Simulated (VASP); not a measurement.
# Al2Cl (Fm-3m) in VASP: a series of runs

The runs below take Al2Cl through single point, relaxation of cell and atoms, with PBE.

Program: VASP 6.6.1. These are calculated values, not measurements. Logs are shortened: lines on timing, memory, paths and dates and some standing lists are left out, and cuts for length are marked.

### 1 The cell of the first run

Symmetry: Fm-3m, No. 225, cubic system. The conventional cell has a = 6.951 Å, b = 6.951 Å, c = 6.951 Å, α = 90.00°, β = 90.00°, γ = 90.00°. Around Al (site symmetry -43m) lie 4 Cl at 3.01 Å. Cl (site symmetry m-3m) has 8 Al at 3.01 Å as nearest neighbours.

The cell was built by a generator and needn't be a form met in nature.

### 2 Single point, PBE (species swapped into the TbH2 type (Fm-3m, No. 225))

INCAR

```
SYSTEM = Al2Cl
PREC = Accurate ; ENCUT = 520
EDIFF = 1E-7 ; ISMEAR = 0
SIGMA = 0.1 ; LREAL = .False.
LASPH = .True. ; NELM = 100
ALGO = Normal ; ISIF = 2
LWAVE = .False. ; LCHARG = .False.
GGA = PE ; NBANDS = 14
```

KPOINTS

```
Automatic mesh
0
Gamma
  12 12 12
  0 0 0
```

POSCAR

```
Al2Cl
1.0
    0.0000000000      3.4755809063      3.4755809063
    3.4755809063      0.0000000000      3.4755809063
    3.4755809063      3.4755809063      0.0000000000
Al Cl
2 1
Direct
    0.2500000000      0.2500000000      0.2500000000
    0.7500000000      0.7500000000      0.7500000000
    0.0000000000      0.0000000000      0.0000000000
```

Potentials or basis: VASP PAW PBE potentials, release 64 (Al, Cl).

Started as:

```
cat potpaw_PBE.64/Al/POTCAR potpaw_PBE.64/Cl/POTCAR > POTCAR
mpirun -np 1 vasp_std > vasp.out
```

OUTCAR:

```text
SYSTEM = Al2Cl
   PREC = Accurate
   ENCUT = 520
   EDIFF = 1E-7
   ISMEAR = 0
   LREAL = .False.
   LASPH = .True.
   NELM = 100
   ISIF = 2
   GGA = PE

 ion  position               nearest neighbor table
   1  0.250  0.250  0.250-   3 3.01   3 3.01   3 3.01   3 3.01
   2  0.750  0.750  0.750-   3 3.01   3 3.01   3 3.01   3 3.01
   3  0.000  0.000  0.000-   1 3.01   2 3.01   2 3.01   2 3.01   2 3.01   1 3.01   1 3.01   1 3.01

  LATTYP: Found a face centered cubic cell.
 ALAT       =     6.9511618126

  Lattice vectors:

 A1 = (   0.0000000000,   3.4755809063,   3.4755809063)
 A2 = (   3.4755809063,   0.0000000000,   3.4755809063)
 A3 = (   3.4755809063,   3.4755809063,   0.0000000000)

Analysis of symmetry for initial positions (statically):
=====================================================================
 Subroutine PRICEL returns:
 Original cell was already a primitive cell.

 Routine SETGRP: Setting up the symmetry group for a
 face centered cubic supercell.

 Subroutine GETGRP returns: Found 48 space group operations
 (whereof 48 operations were pure point group operations)
 out of a pool of 48 trial point group operations.

The static configuration has the point symmetry O_h .

Analysis of symmetry for dynamics (positions and initial velocities):
=====================================================================
 Subroutine PRICEL returns:
 Original cell was already a primitive cell.

 Routine SETGRP: Setting up the symmetry group for a
 face centered cubic supercell.

 Subroutine GETGRP returns: Found 48 space group operations
 (whereof 48 operations were pure point group operations)
 out of a pool of 48 trial point group operations.

The dynamic configuration has the point symmetry O_h .

 Subroutine INISYM returns: Found 48 space group operations
 (whereof 48 operations are pure point group operations),
 and found     1 'primitive' translations

----------------------------------------------------------------------------------------

                                     Primitive cell

  volume of cell :      83.9677

  direct lattice vectors                    reciprocal lattice vectors
     0.000000000  3.475580906  3.475580906    -0.143860843  0.143860843  0.143860843
     3.475580906  0.000000000  3.475580906     0.143860843 -0.143860843  0.143860843
     3.475580906  3.475580906  0.000000000     0.143860843  0.143860843 -0.143860843

  length of vectors
     4.915213655  4.915213655  4.915213655     0.249174290  0.249174290  0.249174290

  position of ions in fractional coordinates (direct lattice)
[... 97 lines left out ...]
   EFERMI_NEDOS =   21; number of points for ismear=-14 and -15
   IALGO  =     38    algorithm
   IMIX   =      4    mixing-type and parameters
     AMIX     =   0.40;   BMIX     =  1.00
     AMIX_MAG =   1.60;   BMIX_MAG =  1.00
  volume/ion in A,a.u.               =      27.99       188.88
  Fermi-wavevector in a.u.,A,eV,Ry     =   0.879060  1.661183 10.513856  0.772747
  Thomas-Fermi vector in A             =   1.999232
   LORBIT       =      0    0 simple, 1 ext, 2 COOP (PROOUT), +10 PAW based schemes
   GGA     = PE    functional components
   LHFCALC =     F    Hartree Fock is set to
   AEXX    =    0.0000 exact exchange contribution
   IVDW    =     0    specifies the selected vdW correction
   LEPSILON=     F    determine dielectric tensor
   LRPA    =     F    only Hartree local field effects (RPA)
 non-spin polarized calculation
 Gauss-broadening in eV      SIGMA  =   0.10
  energy-cutoff  :      520.00
  volume of cell :       83.97
 maximum number of plane-waves:      2285
 NGX is ok and might be reduce to    40
   NGX = 19   NGY = 19   NGZ = 19

 number of electron      13.0000002 magnetization

 Free energy of the ion-electron system (eV)
  ---------------------------------------------------
  ext. energy  EPLUGINS =         0.00000000
  ---------------------------------------------------
  free energy    TOTEN  =        -7.85263333 eV

  energy without entropy =       -7.84510120  energy(sigma->0) =       -7.84886726

 E-fermi :   3.5999     XC(G=0):  -8.2420

 val. band max:        3.5698449467   @ k =   0.5000   0.2500   0.0833
 cond. band min:       3.6600577823   @ k =  -0.2500   0.2500   0.0000
 fundamental gap:      0.0902128357
 Fermi energy:         3.5999221796

 k-point     1 :       0.0000    0.0000    0.0000
  band No.  band energies     occupation
      1     -12.8824      2.00000
      2      -2.1752      2.00000
      3      -1.2385      2.00000
      4      -1.2385      2.00000
      5      -1.2385      2.00000
      6       2.7948      2.00000
      7       3.8431      0.00058
      8       3.8431      0.00058
      9       3.8431      0.00058
     10       7.8399      0.00000
     11       7.8399      0.00000
     12       7.8399      0.00000
     13       8.3655      0.00000
     14       8.3655      0.00000
[... 377 lines left out ...]
      1     -12.7791      2.00000
      2      -3.1698      2.00000
      3      -2.1410      2.00000
      4      -1.5059      2.00000
      5       0.2119      2.00000
      6       2.1214      2.00000
      7       3.7031      0.14455
      8       4.6815      0.00000
      9       5.3281      0.00000
     10       6.3673      0.00000
     11       6.9332      0.00000
     12       8.2371      0.00000
     13      10.0282      0.00000
     14      10.7968      0.00000

 [... further k-points ...]

------------------------ aborting loop because EDIFF is reached ----------------------------------------

  FORCE on cell =-STRESS in cart. coord.  units (eV):
  Direction    XX          YY          ZZ          XY          YZ          ZX
  --------------------------------------------------------------------------------------
  -------------------------------------------------------------------------------------
  Total       -0.0039529     -0.0039529     -0.0039529     -0.0000000      0.0000000     -0.0000000
  in kB       -0.0754256     -0.0754256     -0.0754256     -0.0000000      0.0000000     -0.0000000
  external PRESSURE =      -0.0754256 kB  Pullay stress =       0.0000000 kB

 VOLUME and BASIS-vectors are now :
 -----------------------------------------------------------------------------
  energy-cutoff  :      520.00
  volume of cell :       83.97
      direct lattice vectors                 reciprocal lattice vectors
     0.000000000  3.475580906  3.475580906    -0.143860843  0.143860843  0.143860843
     3.475580906  0.000000000  3.475580906     0.143860843 -0.143860843  0.143860843
     3.475580906  3.475580906  0.000000000     0.143860843  0.143860843 -0.143860843

 POSITION                                       TOTAL-FORCE (eV/Angst)
 -----------------------------------------------------------------------------------
      1.73779      1.73779      1.73779        -0.000000     -0.000000     -0.000000
      5.21337      5.21337      5.21337         0.000000      0.000000      0.000000
      0.00000      0.00000      0.00000        -0.000000     -0.000000     -0.000000
 -----------------------------------------------------------------------------------
    total drift:                               -0.000000      0.000000      0.000000

  FREE ENERGIE OF THE ION-ELECTRON SYSTEM (eV)
  ---------------------------------------------------
  free  energy   TOTEN  =        -7.8526333266 eV

  energy  without entropy=       -7.8451011975  energy(sigma->0) =       -7.84886726
```

Run time: 38 s. Hardware: 1 thread of Intel Xeon 6975P-C (Granite Rapids), shared host; peak memory 0.26 GiB.

What came out:

```
Free energy            : -7.8526 eV
Pressure               : 0.0 GPa
Band gap on the k mesh : none (metal or under the smearing width)
```

Caveat: an odd number of electrons without spin polarisation forces a metal; a magnetic or distorted state may lie lower.

### 3 Relaxation of cell and atoms, PBE (species swapped into the TbH2 type (Fm-3m, No. 225))

INCAR

```
PREC = Accurate
ENCUT = 600
EDIFF = 1E-6
ISMEAR = 0
SIGMA = 0.1
LREAL = False
LASPH = True
NELM = 100
ALGO = Normal
ISIF = 3
LWAVE = False
LCHARG = False
GGA = PE
IBRION = 2
NSW = 100
EDIFFG = -0.01
```

KPOINTS

```
Automatic mesh
0
Gamma
  12 12 12
```

POSCAR

```
Al2Cl
1.0
    0.0000000000      3.4594934088      3.4594934088
    3.4594934088      0.0000000000      3.4594934088
    3.4594934088      3.4594934088      0.0000000000
Al Cl
2 1
Direct
    0.2500000000      0.2500000000      0.2500000000
    0.7500000000      0.7500000000      0.7500000000
    0.0000000000      0.0000000000      0.0000000000
```

Potentials or basis: VASP PAW PBE potentials, release 64 (Al, Cl).

Started as:

```
cat potpaw_PBE.64/Al/POTCAR potpaw_PBE.64/Cl/POTCAR > POTCAR
mpirun -np 1 vasp_std > vasp.out
```

Wall time 51 s (1 thread of Intel Xeon 6975P-C (Granite Rapids), shared host); peak memory 0.28 GiB.

It converged, with:

```yaml
Free_energy: -7.8528 eV
Relaxed_volume: 27.99 Å³/atom
Relaxed_cell: a = 4.916 Å, b = 4.916 Å, c = 4.916 Å, α = 60.00°, β = 60.00°, γ = 60.00°
Space_group_after_relaxing_to_0.05_Å: Fm-3m (No. 225)
Energy_gained_by_relaxing: 0.4 meV/atom
Ionic_steps: 3
Pressure_after_relaxing: 0.0 GPa
Band_gap_on_the_k_mesh: none (metal or under the smearing width)
```

Step by step:
| step | energy change (eV) | largest force (eV/Å) | pressure (GPa) | volume (Å³) |
| --- | --- | --- | --- | --- |
| 1 | 0.0000 | 0.0000 | 0.30 | 82.81 |
| 2 | -0.0009 | 0.0000 | 0.14 | 83.44 |
| 3 | -0.0011 | 0.0000 | 0.00 | 83.98 |

Final structure:
```
Al Cl
1.0
     0.00000    3.47580    3.47580
     3.47580    0.00000    3.47580
     3.47580    3.47580    0.00000
Al Cl
2 1
Direct
  0.25000 0.25000 0.25000
  0.75000 0.75000 0.75000
  0.00000 0.00000 0.00000
```

Levels at points of the mesh, in eV from the Fermi level:
| k point | band 4 | band 5 | band 6 | band 7 | band 8 | band 9 |
| --- | --- | --- | --- | --- | --- | --- |
| (0.00, 0.00, 0.00) | -4.84 | -4.84 | -0.81 | 0.24 | 0.24 | 0.24 |
| (0.50, 0.00, 0.00) | -5.04 | -4.26 | -1.20 | 0.75 | 0.75 | 2.01 |
| (0.50, 0.50, 0.00) | -5.39 | -3.26 | -1.63 | -1.18 | 1.60 | 1.60 |

Caveat: an odd number of electrons without spin polarisation forces a metal; a magnetic or distorted state may lie lower.

### 4 Single point, PBE (species swapped into the TbH2 type (Fm-3m, No. 225))

INCAR

```
SYSTEM = Al2Cl
  PREC = Accurate
  ENCUT = 520
  EDIFF = 1E-6
  ISMEAR = 0
  SIGMA = 0.1
  LREAL = .False.
  LASPH = .True.
  NELM = 100
  ALGO = Normal
  ISIF = 2
  LWAVE = .False.
  LCHARG = .False.
  GGA = PE
  NBANDS = 14
```

KPOINTS

```
Automatic mesh
0
Gamma
  6 6 6
  0 0 0
```

POSCAR

```
Al2Cl
1.0
    0.0000000000      2.9626210600      2.9626210600
    2.9626210600      0.0000000000      2.9626210600
    2.9626210600      2.9626210600      0.0000000000
Al Cl
2 1
Direct
    0.2500000000      0.2500000000      0.2500000000
    0.7500000000      0.7500000000      0.7500000000
    0.0000000000      0.0000000000      0.0000000000
```

Started as:

```
cat potpaw_PBE.64/Al/POTCAR potpaw_PBE.64/Cl/POTCAR > POTCAR
mpirun -np 1 vasp_std > vasp.out
```

Wall time 4.1 s (1 thread of Intel Xeon 6975P-C (Granite Rapids), shared host); peak memory 0.16 GiB.

The run converged. Its results:

```
Free energy            : -6.2642 eV
Pressure               : 20.9 GPa
Band gap on the k mesh : none (metal or under the smearing width)
```

Levels at points of the mesh, in eV from the Fermi level:
```
           k point  band 2  band 3  band 4  band 5  band 6  band 7  band 8  band 9  band 10  band 11
(0.00, 0.00, 0.00)   -6.73   -6.73   -6.73   -5.82   -0.14   -0.14   -0.14    2.58     4.33     4.33
(0.50, 0.00, 0.00)   -9.67   -7.08   -7.08   -4.09    0.27    0.27    0.49    3.42     4.82     4.82
(0.50, 0.50, 0.00)   -9.55   -7.71   -7.71   -3.04   -2.70    0.91    3.05    3.05     6.23     6.27
```

Caveat: so large a pressure means that the cell lies far from this level's equilibrium, or that cutoff or potentials fall short; an odd number of electrons without spin polarisation forces a metal; a magnetic or distorted state may lie lower.

### 5 Summary

```tsv
task	cell	k mesh	cutoff (eV)	gap on the mesh (eV)	pressure (GPa)
single point	species swapped into the TbH2 type (Fm-3m, No. 225)	12 × 12 × 12	520	none	0.0
relaxation of cell and atoms	relaxed from: species swapped into the TbH2 type (Fm-3m, No. 225)	12 × 12 × 12	600	none	0.0
single point	species swapped into the TbH2 type (Fm-3m, No. 225)	6 × 6 × 6	520	none	20.9
```

Alike in all rows: level PBE; potentials or basis VASP PAW PBE potentials, release 64 (Al, Cl); no spin polarisation; smearing gaussian 0.1 eV.

Caveats: an odd number of electrons without spin polarisation forces a metal; a magnetic or distorted state may lie lower; so large a pressure means that the cell lies far from this level's equilibrium, or that cutoff or potentials fall short (some runs).

Absolute energies hang on the potentials; compare differences alone.
